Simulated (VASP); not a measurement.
These are PBE GGA, VASP's PBE PAW potentials (set 64) (plane waves; VASP 6.6.1) values and carry that method's errors.

VASP ran on this input.

KPOINTS:
```
Automatic mesh
0
Gamma
1 1 1
0 0 0
```

### POSCAR
```
Al35BeN36
1
    4.6932676572    -8.1289780182     0.0000000000
    4.6932676572     8.1289780182     0.0000000000
    0.0000000000     0.0000000000    10.0192026154
Al N Be
35 36 1
Direct
  0.2222220000   0.1111110000   0.2500000000
  0.1111110000   0.2222220000   0.0000000000
  0.2222220000   0.1111110000   0.7500000000
  0.1074920000   0.2211480000   0.4992230000
  0.2160250000   0.4413550000   0.2456200000
  0.1111110000   0.5555560000   0.0000000000
  0.2261980000   0.4435630000   0.7485270000
  0.1102230000   0.5539940000   0.5047900000
  0.2222220000   0.7777780000   0.2500000000
  0.1111110000   0.8888890000   0.0000000000
  0.2222220000   0.7777780000   0.7500000000
  0.1111110000   0.8888890000   0.5000000000
  0.5555560000   0.1111110000   0.2500000000
  0.4444440000   0.2222220000   0.0000000000
  0.5555560000   0.1111110000   0.7500000000
  0.4461870000   0.2184350000   0.4975870000
  0.5575620000   0.4476980000   0.2541090000
  0.4444440000   0.5555560000   0.0000000000
  0.5496770000   0.4399160000   0.7536330000
  0.5604160000   0.7820530000   0.2489140000
  0.4444440000   0.8888890000   0.0000000000
  0.5492350000   0.7739550000   0.7529260000
  0.4447030000   0.8860210000   0.4976180000
  0.8888890000   0.1111110000   0.2500000000
  0.7777780000   0.2222220000   0.0000000000
  0.8888890000   0.1111110000   0.7500000000
  0.7777780000   0.2222220000   0.5000000000
  0.8888890000   0.4444440000   0.2500000000
  0.7777780000   0.5555560000   0.0000000000
  0.8888890000   0.4444440000   0.7500000000
  0.7757790000   0.5529830000   0.4973000000
  0.8888890000   0.7777780000   0.2500000000
  0.7777780000   0.8888890000   0.0000000000
  0.8888890000   0.7777780000   0.7500000000
  0.7772740000   0.8904390000   0.5000910000
  0.2222220000   0.1111110000   0.4410000000
  0.1111110000   0.2222220000   0.1910000000
  0.2222220000   0.1111110000   0.9410000000
  0.1111110000   0.2222220000   0.6910000000
  0.2230740000   0.4445940000   0.4363420000
  0.1111110000   0.5555560000   0.1910000000
  0.2222220000   0.4444440000   0.9410000000
  0.1111110000   0.5555560000   0.6910000000
  0.2222220000   0.7777780000   0.4410000000
  0.1111110000   0.8888890000   0.1910000000
  0.2222220000   0.7777780000   0.9410000000
  0.1111110000   0.8888890000   0.6910000000
  0.5555560000   0.1111110000   0.4410000000
  0.4444440000   0.2222220000   0.1910000000
  0.5555560000   0.1111110000   0.9410000000
  0.4444440000   0.2222220000   0.6910000000
  0.5518680000   0.4441120000   0.4381250000
  0.4435780000   0.5518850000   0.1884750000
  0.5555560000   0.4444440000   0.9410000000
  0.4471160000   0.5579420000   0.6930150000
  0.5553170000   0.7723350000   0.4416610000
  0.4444440000   0.8888890000   0.1910000000
  0.5555560000   0.7777780000   0.9410000000
  0.4444440000   0.8888890000   0.6910000000
  0.8888890000   0.1111110000   0.4410000000
  0.7777780000   0.2222220000   0.1910000000
  0.8888890000   0.1111110000   0.9410000000
  0.7777780000   0.2222220000   0.6910000000
  0.8888890000   0.4444440000   0.4410000000
  0.7777780000   0.5555560000   0.1910000000
  0.8888890000   0.4444440000   0.9410000000
  0.7777780000   0.5555560000   0.6910000000
  0.8888890000   0.7777780000   0.4410000000
  0.7777780000   0.8888890000   0.1910000000
  0.8888890000   0.7777780000   0.9410000000
  0.7777780000   0.8888890000   0.6910000000
  0.4395930000   0.5552440000   0.4992620000
```

### INCAR
```
ISYM = 0
NUPDOWN = 1
ISMEAR = 0   ! Gaussian
EDIFF = 1E-5   ! SCF stop (eV)
MAGMOM = 72*0.0139
NELMIN = 4
ALGO = Fast   ! Davidson, then RMM-DIIS
LREAL = Auto   ! projection in real space or not
EDIFFG = -0.03   ! ionic stop
LORBIT = 10
SIGMA = 0.05   ! width (eV)
ISPIN = 2   ! spin-polarised
ISIF = 2
LWAVE = .FALSE.
GGA = PE
IBRION = 2
NELM = 100   ! most electronic steps
NELECT = 285.0
LCHARG = .FALSE.
SYSTEM = Al35BeN36
ENCUT = 400   ! plane-wave cut-off (eV)
NSW = 60
LASPH = .TRUE.
PREC = Normal
```

POTCAR, in this order: Al N Be (PBE.64 set). Program: vasp_gam.

The run wrote:

OSZICAR:
```
...
RMM:   5    -0.541644163528E+03    0.98956E-04   -0.16534E-03   721   0.848E-02    0.507E-02
RMM:   6    -0.541644192718E+03   -0.29190E-04   -0.45917E-04   780   0.397E-02    0.331E-02
RMM:   7    -0.541644195954E+03   -0.32360E-05   -0.52771E-05   549   0.165E-02
  18 F= -.54164420E+03 E0= -.54164410E+03  d E =-.264850E-02  mag=     1.0000
       N       E                     dE             d eps       ncg     rms          rms(c)
DAV:   1    -0.541643511941E+03    0.68078E-03   -0.40459E+00   720   0.465E+00    0.693E-01
RMM:   2    -0.541646540843E+03   -0.30289E-02   -0.80872E-02   720   0.594E-01    0.293E-01
RMM:   3    -0.541647412536E+03   -0.87169E-03   -0.10268E-02   726   0.218E-01    0.163E-01
RMM:   4    -0.541647107908E+03    0.30463E-03   -0.21082E-03   737   0.980E-02    0.103E-01
RMM:   5    -0.541647029500E+03    0.78408E-04   -0.85835E-04   725   0.601E-02    0.441E-02
RMM:   6    -0.541647039429E+03   -0.99288E-05   -0.22087E-04   714   0.296E-02    0.266E-02
RMM:   7    -0.541647042185E+03   -0.27562E-05   -0.31249E-05   509   0.125E-02
  19 F= -.54164704E+03 E0= -.54164690E+03  d E =-.549473E-02  mag=     1.0000
       N       E                     dE             d eps       ncg     rms          rms(c)
DAV:   1    -0.541651450241E+03   -0.44108E-02   -0.91718E-01   720   0.218E+00    0.313E-01
RMM:   2    -0.541651871812E+03   -0.42157E-03   -0.17229E-02   720   0.264E-01    0.139E-01
RMM:   3    -0.541652041480E+03   -0.16967E-03   -0.19709E-03   722   0.952E-02    0.734E-02
RMM:   4    -0.541651966762E+03    0.74718E-04   -0.48051E-04   728   0.442E-02    0.447E-02
RMM:   5    -0.541651955763E+03    0.10999E-04   -0.17185E-04   677   0.264E-02    0.173E-02
RMM:   6    -0.541651957913E+03   -0.21507E-05   -0.38184E-05   516   0.121E-02
  20 F= -.54165196E+03 E0= -.54165186E+03  d E =-.491573E-02  mag=     1.0000
       N       E                     dE             d eps       ncg     rms          rms(c)
DAV:   1    -0.541652405371E+03   -0.44961E-03   -0.81777E+00   720   0.652E+00    0.859E-01
RMM:   2    -0.541658396967E+03   -0.59916E-02   -0.14687E-01   720   0.768E-01    0.380E-01
RMM:   3    -0.541659787835E+03   -0.13909E-02   -0.17736E-02   723   0.278E-01    0.212E-01
RMM:   4    -0.541659239907E+03    0.54793E-03   -0.39290E-03   729   0.128E-01    0.123E-01
RMM:   5    -0.541659227507E+03    0.12400E-04   -0.15344E-03   725   0.783E-02    0.495E-02
RMM:   6    -0.541659244574E+03   -0.17067E-04   -0.36917E-04   750   0.367E-02    0.304E-02
RMM:   7    -0.541659246220E+03   -0.16463E-05   -0.50187E-05   544   0.156E-02
  21 F= -.54165925E+03 E0= -.54165920E+03  d E =-.122040E-01  mag=     1.0000
       N       E                     dE             d eps       ncg     rms          rms(c)
DAV:   1    -0.541662565581E+03   -0.33210E-02   -0.15482E+00   752   0.278E+00    0.330E-01
RMM:   2    -0.541664192280E+03   -0.16267E-02   -0.25292E-02   720   0.319E-01    0.153E-01
RMM:   3    -0.541664503469E+03   -0.31119E-03   -0.31578E-03   722   0.116E-01    0.875E-02
RMM:   4    -0.541664435562E+03    0.67906E-04   -0.66601E-04   732   0.519E-02    0.467E-02
RMM:   5    -0.541664439964E+03   -0.44022E-05   -0.23829E-04   700   0.306E-02    0.188E-02
RMM:   6    -0.541664443737E+03   -0.37730E-05   -0.52159E-05   537   0.140E-02
  22 F= -.54166444E+03 E0= -.54166440E+03  d E =-.519752E-02  mag=     1.0000
       N       E                     dE             d eps       ncg     rms          rms(c)
DAV:   1    -0.541664724729E+03   -0.28476E-03   -0.21466E+00   720   0.326E+00    0.376E-01
RMM:   2    -0.541667212450E+03   -0.24877E-02   -0.34208E-02   720   0.373E-01    0.177E-01
RMM:   3    -0.541667669822E+03   -0.45737E-03   -0.42700E-03   722   0.135E-01    0.102E-01
RMM:   4    -0.541667594275E+03    0.75547E-04   -0.91696E-04   731   0.608E-02    0.519E-02
RMM:   5    -0.541667605989E+03   -0.11714E-04   -0.28805E-04   724   0.345E-02    0.212E-02
RMM:   6    -0.541667611103E+03   -0.51138E-05   -0.66325E-05   558   0.156E-02
  23 F= -.54166761E+03 E0= -.54166757E+03  d E =-.836488E-02  mag=     1.0000
       N       E                     dE             d eps       ncg     rms          rms(c)
DAV:   1    -0.541667372484E+03    0.23350E-03   -0.35165E-01   776   0.132E+00    0.151E-01
RMM:   2    -0.541667825528E+03   -0.45304E-03   -0.55621E-03   720   0.152E-01    0.723E-02
RMM:   3    -0.541667906888E+03   -0.81359E-04   -0.70059E-04   725   0.554E-02    0.422E-02
RMM:   4    -0.541667898863E+03    0.80245E-05   -0.15088E-04   670   0.250E-02    0.208E-02
RMM:   5    -0.541667902164E+03   -0.33006E-05   -0.44396E-05   529   0.135E-02
  24 F= -.54166790E+03 E0= -.54166786E+03  d E =-.865594E-02  mag=     1.0000
       N       E                     dE             d eps       ncg     rms          rms(c)
DAV:   1    -0.541669305977E+03   -0.14071E-02   -0.16680E+00   720   0.297E+00    0.287E-01
RMM:   2    -0.541671394305E+03   -0.20883E-02   -0.25183E-02   720   0.330E-01    0.145E-01
RMM:   3    -0.541671725638E+03   -0.33133E-03   -0.29749E-03   722   0.118E-01    0.872E-02
RMM:   4    -0.541671661625E+03    0.64013E-04   -0.73667E-04   726   0.554E-02    0.382E-02
RMM:   5    -0.541671676985E+03   -0.15360E-04   -0.17415E-04   718   0.270E-02    0.167E-02
RMM:   6    -0.541671679716E+03   -0.27318E-05   -0.28674E-05   480   0.112E-02
  25 F= -.54167168E+03 E0= -.54167163E+03  d E =-.377755E-02  mag=     1.0000
       N       E                     dE             d eps       ncg     rms          rms(c)
DAV:   1    -0.541671087295E+03    0.58969E-03   -0.10685E+00   720   0.238E+00    0.232E-01
RMM:   2    -0.541672443542E+03   -0.13562E-02   -0.16019E-02   720   0.264E-01    0.117E-01
RMM:   3    -0.541672663536E+03   -0.21999E-03   -0.18884E-03   722   0.952E-02    0.708E-02
RMM:   4    -0.541672625761E+03    0.37776E-04   -0.47490E-04   726   0.448E-02    0.302E-02
RMM:   5    -0.541672636529E+03   -0.10769E-04   -0.10758E-04   661   0.212E-02    0.137E-02
RMM:   6    -0.541672638303E+03   -0.17735E-05   -0.16523E-05   458   0.866E-03
  26 F= -.54167264E+03 E0= -.54167259E+03  d E =-.473614E-02  mag=     1.0000
       N       E                     dE             d eps       ncg     rms          rms(c)
DAV:   1    -0.541673809583E+03   -0.11731E-02   -0.47640E-01   776   0.171E+00    0.139E-01
RMM:   2    -0.541674383069E+03   -0.57349E-03   -0.73285E-03   720   0.191E-01    0.718E-02
RMM:   3    -0.541674429128E+03   -0.46060E-04   -0.82554E-04   722   0.685E-02    0.451E-02
RMM:   4    -0.541674410914E+03    0.18215E-04   -0.23260E-04   724   0.325E-02    0.216E-02
RMM:   5    -0.541674415690E+03   -0.47767E-05   -0.47207E-05   547   0.151E-02
  27 F= -.54167442E+03 E0= -.54167436E+03  d E =-.177739E-02  mag=     1.0000
       N       E                     dE             d eps       ncg     rms          rms(c)
DAV:   1    -0.541674471882E+03   -0.60968E-04   -0.20229E-01   744   0.112E+00    0.905E-02
RMM:   2    -0.541674722116E+03   -0.25023E-03   -0.31287E-03   720   0.125E-01    0.473E-02
RMM:   3    -0.541674744355E+03   -0.22239E-04   -0.35753E-04   722   0.450E-02    0.300E-02
RMM:   4    -0.541674736935E+03    0.74198E-05   -0.10015E-04   681   0.214E-02    0.146E-02
RMM:   5    -0.541674739177E+03   -0.22424E-05   -0.20537E-05   461   0.990E-03
  28 F= -.54167474E+03 E0= -.54167469E+03  d E =-.210087E-02  mag=     1.0000
       N       E                     dE             d eps       ncg     rms          rms(c)
DAV:   1    -0.541675354068E+03   -0.61713E-03   -0.28236E-01   736   0.136E+00    0.975E-02
RMM:   2    -0.541675697634E+03   -0.34357E-03   -0.42877E-03   720   0.150E-01    0.504E-02
RMM:   3    -0.541675723803E+03   -0.26168E-04   -0.52172E-04   727   0.543E-02    0.332E-02
RMM:   4    -0.541675712785E+03    0.11017E-04   -0.13830E-04   723   0.255E-02    0.176E-02
RMM:   5    -0.541675716298E+03   -0.35126E-05   -0.31630E-05   502   0.126E-02
  29 F= -.54167572E+03 E0= -.54167566E+03  d E =-.977121E-03  mag=     1.0000
```

### OUTCAR
```
------------------------ aborting loop because EDIFF is reached ----------------------------------------
  FORCE on cell =-STRESS in cart. coord.  units (eV):
  Direction    XX          YY          ZZ          XY          YZ          ZX
  --------------------------------------------------------------------------------------
  Total      -27.1077339    -28.2238125    -54.0623110     -0.0138437      1.5803081      0.0155663
  in kB      -56.8105991    -59.1496031   -113.3002223     -0.0290127      3.3119053      0.0326228
  external PRESSURE =     -76.4201415 kB  Pullay stress =       0.0000000 kB
  volume of cell :      764.49
      direct lattice vectors                 reciprocal lattice vectors
     4.693267657 -8.128978018  0.000000000     0.106535582 -0.061508347  0.000000000
     4.693267657  8.128978018  0.000000000     0.106535582  0.061508347  0.000000000
     0.000000000  0.000000000 10.019202615     0.000000000  0.000000000  0.099808342
  FREE ENERGIE OF THE ION-ELECTRON SYSTEM (eV)
  ---------------------------------------------------
  free  energy   TOTEN  =      -541.6757162981 eV

  energy  without entropy=     -541.6756093857  energy(sigma->0) =     -541.67566284

 total charge

# of ion       s       p       d       tot
------------------------------------------
    1        0.358   0.428   0.000   0.786
    2        0.358   0.426   0.000   0.784
    3        0.359   0.430   0.000   0.788
    4        0.357   0.423   0.000   0.780
    5        0.358   0.424   0.000   0.782
    6        0.358   0.426   0.000   0.784
    7        0.359   0.427   0.000   0.786
    8        0.360   0.425   0.000   0.786
    9        0.358   0.429   0.000   0.787
   10        0.358   0.429   0.000   0.788
   11        0.358   0.428   0.000   0.787
   12        0.359   0.430   0.000   0.789
   13        0.358   0.427   0.000   0.785
   14        0.358   0.428   0.000   0.787
   15        0.358   0.429   0.000   0.787
   16        0.362   0.433   0.000   0.795
   17        0.360   0.433   0.000   0.793
   18        0.359   0.430   0.000   0.790
   19        0.356   0.422   0.000   0.778
   20        0.358   0.424   0.000   0.782
   21        0.358   0.426   0.000   0.784
   22        0.359   0.427   0.000   0.786
   23        0.360   0.426   0.000   0.786
   24        0.358   0.427   0.000   0.785
   25        0.358   0.429   0.000   0.787
   26        0.358   0.428   0.000   0.786
   27        0.358   0.427   0.000   0.786
   28        0.358   0.427   0.000   0.785
   29        0.358   0.428   0.000   0.787
   30        0.358   0.429   0.000   0.787
   31        0.362   0.433   0.000   0.795
   32        0.358   0.428   0.000   0.786
   33        0.358   0.426   0.000   0.784
   34        0.359   0.430   0.000   0.788
   35        0.357   0.423   0.000   0.780
   36        1.231   2.579   0.000   3.811
   37        1.231   2.569   0.000   3.800
   38        1.231   2.577   0.000   3.808
   39        1.231   2.577   0.000   3.809
   40        1.234   2.531   0.000   3.765
   41        1.231   2.569   0.000   3.800
   42        1.231   2.572   0.000   3.803
   43        1.231   2.575   0.000   3.807
   44        1.231   2.577   0.000   3.808
   45        1.231   2.577   0.000   3.807
   46        1.231   2.575   0.000   3.806
   47        1.231   2.576   0.000   3.807
   48        1.235   2.554   0.000   3.789
   49        1.231   2.574   0.000   3.805
   50        1.231   2.576   0.000   3.807
   51        1.230   2.579   0.000   3.809
   52        1.261   2.425   0.000   3.686
   53        1.232   2.579   0.000   3.811
   54        1.231   2.568   0.000   3.799
   55        1.232   2.547   0.000   3.780
   56        1.234   2.531   0.000   3.765
   57        1.231   2.569   0.000   3.800
   58        1.231   2.572   0.000   3.803
   59        1.231   2.575   0.000   3.807
   60        1.231   2.563   0.000   3.794
   61        1.231   2.578   0.000   3.808
   62        1.231   2.573   0.000   3.804
   63        1.231   2.577   0.000   3.808
   64        1.235   2.554   0.000   3.788
   65        1.231   2.574   0.000   3.805
   66        1.231   2.576   0.000   3.807
   67        1.230   2.579   0.000   3.809
   68        1.231   2.579   0.000   3.811
   69        1.231   2.569   0.000   3.800
   70        1.231   2.577   0.000   3.808
   71        1.231   2.577   0.000   3.809
   72        0.399   0.668   0.000   1.067
--------------------------------------------------
tot         57.309 108.011   0.000 165.320

 magnetization (x)

# of ion       s       p       d       tot
------------------------------------------
    1       -0.000   0.000   0.000   0.000
    2        0.000  -0.000   0.000  -0.000
    3       -0.000  -0.000   0.000  -0.000
    4       -0.000  -0.000   0.000  -0.000
    5       -0.000  -0.000   0.000  -0.001
    6       -0.000  -0.000   0.000  -0.000
    7       -0.000   0.001   0.000   0.000
    8       -0.001   0.003   0.000   0.003
    9       -0.000  -0.000   0.000  -0.000
...
```
(Selected blocks of OUTCAR.)

File CONTCAR:
```
Al35BeN36
   1.00000000000000
     4.6932676571999998   -8.1289780181999998    0.0000000000000000
     4.6932676571999998    8.1289780181999998    0.0000000000000000
     0.0000000000000000    0.0000000000000000   10.0192026153999993
  Al              N               Be
    35    36     1
Direct
     0.2221443117701534    0.1105519478801529    0.2484692609926492
     0.1111099201370864    0.2221337325493392    0.9992468734479822
     0.2211737704753450    0.1105141144105749    0.7496389577141135
     0.1132181617217843    0.2248076476713937    0.4992879164485271
     0.2254283124142735    0.4451740216579760    0.2520943780186515
     0.1115487724067055    0.5543233246406117    0.9989625507565772
     0.2229069152215450    0.4441959283632402    0.7462365675458202
     0.1129111399076342    0.5568677629996640    0.4997923559496616
     0.2222732373887495    0.7768979217763518    0.2488441511696314
     0.1110807196483843    0.8880677127654348    0.9993160290679316
     0.2220305175592838    0.7774894365422340    0.7496412844299376
     0.1104910858456378    0.8892389673807863    0.4992431365775472
     0.5553694223741222    0.1102458632448757    0.2480498483848422
     0.4441429714496541    0.2217646858481567    0.9972581071579562
     0.5553018842502168    0.1110519317766608    0.7495168236511738
     0.4401096396756199    0.2184411554562359    0.5012603898585751
     0.5556243480653358    0.4438501658756490    0.2449327011640140
     0.4442087737019841    0.5551418705053340    0.9973506457267916
     0.5537946864323826    0.4459578712455376    0.7447437673364569
     0.5541937701538536    0.7739842729474603    0.2521325978393026
     0.4446886619513491    0.8876317343934281    0.9990427728009950
     0.5553841136430087    0.7767861062364743    0.7461778031477366
     0.4427197733135644    0.8868311504783198    0.4997468449924484
     0.8885617804231370    0.1105541931606260    0.2494388697065265
     0.7775031200981521    0.2213817285463825    0.9991297991559310
     0.8885061101750797    0.1110515980449628    0.7490443665861672
     0.7774452326288362    0.2220367848200082    0.4995472621666865
     0.8890735252158395    0.4437928680287017    0.2480634669788065
     0.7775385718188823    0.5549796541568016    0.9972251755851367
     0.8885576515397117    0.4441167528339023    0.7495823491632861
     0.7814022104595418    0.5596053660789025    0.5012527634377710
     0.8889048173808617    0.7771486831129307    0.2484363605084909
     0.7769391686748105    0.8879173071094165    0.9992244551839323
     0.8890809099812091    0.7783433791520742    0.7495956289770450
     0.7749505878772738    0.8864201565272276    0.4993321496751421
     0.2209733777134783    0.1108475910587383    0.4414852459655046
     0.1114112824602877    0.2227136691538762    0.1931283665978939
     0.2214006939841198    0.1101696875049356    0.9421725531419737
     0.1103554313247753    0.2215232112886373    0.6919583931571205
     0.2310052884296004    0.4497766613214266    0.4461886979327567
     0.1121623977998415    0.5543506259832541    0.1926753596787638
     0.2223286746759753    0.4436214382045414    0.9400321972839119
     0.1105559337232664    0.5555359371491174    0.6920077738954258
     0.2214368220821551    0.7781479663864108    0.4417542113175887
     0.1112211301344186    0.8881734148494178    0.1919133493664921
     0.2221644799624975    0.7768914531687438    0.9425194478000744
     0.1110544269174357    0.8886273812609786    0.6920257833921809
     0.5551163867912967    0.1102263234793110    0.4414038875564348
     0.4439906491972221    0.2207851550973710    0.1900663286818620
     0.5552713237095838    0.1100604775463437    0.9420707490270628
     0.4434372163927344    0.2216861414530382    0.6923480084463429
     0.5642683646965848    0.4355995220147981    0.4359990278351168
     0.4447807820556998    0.5546296438669603    0.1898871084677385
     0.5550745057259963    0.4442058505998965    0.9392366704137463
     0.4431071398689185    0.5566443030031482    0.6839443693213536
     0.5500159357520112    0.7689138508806147    0.4461537867972083
     0.4447973503070753    0.8871110127513214    0.1926833457216287
     0.5554877253761102    0.7769985433508981    0.9399916140768021
     0.4440112644382891    0.8891154704546034    0.6919073654677550
     0.8886110229642568    0.1110353605107417    0.4425489799697334
     0.7775586810591866    0.2215925674788454    0.1918431318006308
     0.8886689272465842    0.1103418069110700    0.9423727806048259
     0.7772269743744480    0.2221971373825315    0.6920169105226569
     0.8894870308002388    0.4443928908708185    0.4414690221012281
     0.7786841707768443    0.5552767142221319    0.1900491948330884
     0.8890414236501927    0.4436212773408734    0.9420957169370460
     0.7781056381873591    0.5561415293811653    0.6923447633599046
     0.8889412690816483    0.7787082227559268    0.4414643823924750
     0.7765418900764227    0.8877179511651473    0.1931160490852848
     0.8889911067174645    0.7776943225745737    0.9421343319920579
     0.7781236832156188    0.8892140497897076    0.6919610210804866
     0.4255880025493489    0.5740850395702535    0.5103896626736968
```

At this cut-off the stress carries a Pulay error, which pulls relaxed volumes low. The cell is charged, with a uniform compensating background. The supercell is sampled at Γ alone, which is coarse: total energies, pressure and levels can be off, energies of defects by several tenths of an eV.

The cell is a supercell with a defect, built from AlN (wurtzite): Be_Al, charge +2.
